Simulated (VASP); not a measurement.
Level of theory: PBE GGA, VASP's PBE PAW potentials (set 64) (plane waves; VASP).

Input for VASP

### KPOINTS
```
Automatic mesh
0
Gamma
9 9 9
0 0 0
```

### POSCAR
```
GaAs
1
   -0.0000000000     2.5665722834     2.5665722834
    2.5665722834    -0.0000000000     2.5665722834
    2.5665722834     2.5665722834     0.0000000000
Ga As
1 1
Direct
  0.0000000000   0.0000000000   0.0000000000
  0.2500000000   0.2500000000   0.2500000000
```

### INCAR
```
SYSTEM = GaAs
PREC = Accurate; ENCUT = 500; LREAL = .FALSE.
LASPH = .TRUE.
EDIFF = 1E-6; NELM = 100; ALGO = Normal
LMAXMIX = 4
ISMEAR = 0; SIGMA = 0.05
GGA = PE
IBRION = 2; NSW = 40; ISIF = 3
EDIFFG = -0.02; PSTRESS = 450
LWAVE = .FALSE.; LCHARG = .FALSE.
```

POTCAR, in this order: Ga_d As (PBE.64 set). Program: vasp_std.

What VASP printed:

OUTCAR:
```
 ion  position               nearest neighbor table
   1  0.000  0.000  0.000-   2 2.22   2 2.22   2 2.22   2 2.22
   2  0.250  0.250  0.250-   1 2.22   1 2.22   1 2.22   1 2.22
  LATTYP: Found a face centered cubic cell.
 ALAT       =     5.1331445668
 Subroutine PRICEL returns:
 Original cell was already a primitive cell.
 Subroutine GETGRP returns: Found 24 space group operations
The static configuration has the point symmetry T_d .
The dynamic configuration has the point symmetry T_d .
 Subroutine INISYM returns: Found 24 space group operations
 Subroutine IBZKPT returns following result:
 Found     35 irreducible k-points:

 Following reciprocal coordinates:
            Coordinates               Weight
  0.000000  0.000000  0.000000      1.000000
  0.111111  0.000000  0.000000      8.000000
  0.222222  0.000000  0.000000      8.000000
  0.333333  0.000000  0.000000      8.000000
  0.444444  0.000000  0.000000      8.000000
  0.111111  0.111111  0.000000      6.000000
  0.222222  0.111111  0.000000     24.000000
  0.333333  0.111111  0.000000     24.000000
  0.444444  0.111111  0.000000     24.000000
 -0.444444  0.111111  0.000000     24.000000
 -0.333333  0.111111  0.000000     24.000000
 -0.222222  0.111111  0.000000     24.000000
 -0.111111  0.111111  0.000000     12.000000
  0.222222  0.222222  0.000000      6.000000
  0.333333  0.222222  0.000000     24.000000
  0.444444  0.222222  0.000000     24.000000
 -0.444444  0.222222  0.000000     24.000000
 -0.333333  0.222222  0.000000     24.000000
 -0.222222  0.222222  0.000000     12.000000
  0.333333  0.333333  0.000000      6.000000
  0.444444  0.333333  0.000000     24.000000
 -0.444444  0.333333  0.000000     24.000000
 -0.333333  0.333333  0.000000     12.000000
  0.444444  0.444444  0.000000      6.000000
...
```

### OSZICAR
```
       N       E                     dE             d eps       ncg     rms          rms(c)
DAV:   1     0.822050797596E+02    0.82205E+02   -0.93251E+03   942   0.211E+03
DAV:   2    -0.131496554409E+01   -0.83520E+02   -0.79467E+02   995   0.333E+02
DAV:   3    -0.702251265039E+01   -0.57075E+01   -0.56518E+01  1148   0.738E+01
DAV:   4    -0.710149585541E+01   -0.78983E-01   -0.78959E-01  1011   0.939E+00
DAV:   5    -0.710273089944E+01   -0.12350E-02   -0.12350E-02  1141   0.105E+00    0.408E+00
DAV:   6    -0.690639898277E+01    0.19633E+00   -0.27698E-01  1435   0.131E+01    0.253E+00
DAV:   7    -0.686047996185E+01    0.45919E-01   -0.13986E-01  1265   0.384E+00    0.645E-01
DAV:   8    -0.686063270757E+01   -0.15275E-03   -0.14002E-02  1055   0.192E+00    0.261E-01
DAV:   9    -0.686093520560E+01   -0.30250E-03   -0.11969E-03  1060   0.417E-01    0.434E-02
DAV:  10    -0.686096409604E+01   -0.28890E-04   -0.11470E-04  1184   0.207E-01    0.204E-02
DAV:  11    -0.686099407556E+01   -0.29980E-04   -0.49855E-05   985   0.795E-02    0.326E-03
DAV:  12    -0.686099439270E+01   -0.31714E-06   -0.15026E-06   851   0.275E-02
   1 F= 0.26361366E+01 E0= 0.26361366E+01  d E =0.263614E+01
```

OUTCAR:
```
------------------------ aborting loop because EDIFF is reached ----------------------------------------
  FORCE on cell =-STRESS in cart. coord.  units (eV):
  Direction    XX          YY          ZZ          XY          YZ          ZX
  --------------------------------------------------------------------------------------
  Total        9.5140803      9.5140803      9.5140803     -0.0000000      0.0000000     -0.0000000
  in kB      450.8031072    450.8031072    450.8031072     -0.0000000      0.0000000     -0.0000000
  external PRESSURE =       0.8031072 kB  Pullay stress =     450.0000000 kB
  volume of cell :       33.81
      direct lattice vectors                 reciprocal lattice vectors
     0.000000000  2.566572283  2.566572283    -0.194812359  0.194812359  0.194812359
     2.566572283  0.000000000  2.566572283     0.194812359 -0.194812359  0.194812359
     2.566572283  2.566572283  0.000000000     0.194812359  0.194812359 -0.194812359
  FREE ENERGIE OF THE ION-ELECTRON SYSTEM (eV)
  ---------------------------------------------------
  free  energy   TOTEN  =        -6.8609943927 eV

  energy  without entropy=       -6.8609943927  energy(sigma->0) =       -6.86099439
  enthalpy is  TOTEN    =         2.6361365730 eV   P V=        9.4971309657

 reached required accuracy - stopping structural energy minimisation
```
(Selected blocks of OUTCAR.)

**OUTCAR**
```
 val. band max:        7.1563571678   @ k =   0.0000   0.0000   0.0000

 cond. band min:       7.9162362578   @ k =   0.4444   0.4444   0.0000


 Fermi energy:         7.3992887955

 k-point     1 :       0.0000    0.0000    0.0000
  band No.  band energies     occupation
      1      -8.5324      2.00000
      2      -8.5324      2.00000
      3      -8.5324      2.00000
      4      -8.3499      2.00000
      5      -8.3499      2.00000
      6      -8.1003      2.00000
      7       7.1564      2.00000
      8       7.1564      2.00000
      9       7.1564      2.00000
     10      10.0328      0.00000
     11      10.8388      0.00000
     12      10.8388      0.00000
     13      10.8388      0.00000

 k-point     2 :       0.1111    0.0000    0.0000
  band No.  band energies     occupation
      1      -8.6009      2.00000
      2      -8.5252      2.00000
      3      -8.5252      2.00000
      4      -8.3506      2.00000
      5      -8.3506      2.00000
      6      -7.8481      2.00000
      7       5.4029      2.00000
      8       6.8464      2.00000
      9       6.8464      2.00000
     10      10.1795      0.00000
     11      11.2584      0.00000
     12      11.2584      0.00000
     13      11.9784      0.00000

 k-point     3 :       0.2222    0.0000    0.0000
  band No.  band energies     occupation
      1      -8.6853      2.00000
      2      -8.5087      2.00000
      3      -8.5087      2.00000
      4      -8.3507      2.00000
      5      -8.3507      2.00000
      6      -7.2214      2.00000
      7       2.8096      2.00000
      8       6.2652      2.00000
      9       6.2652      2.00000
     10       9.6826      0.00000
     11      11.8847      0.00000
     12      11.8847      0.00000
     13      14.1570      0.00000

 k-point     4 :       0.3333    0.0000    0.0000
  band No.  band energies     occupation
      1      -8.7435      2.00000
      2      -8.4938      2.00000
      3      -8.4938      2.00000
...
```

The compound is GaAs in the zinc blende structure. It was relaxed first under an external pressure of 45 GPa. Real GaAs transforms to denser, metallic phases well below this pressure, so zinc blende is a hypothetical phase here, kept by the symmetry of the starting cell, and its gap isn't that of GaAs at 45 GPa.
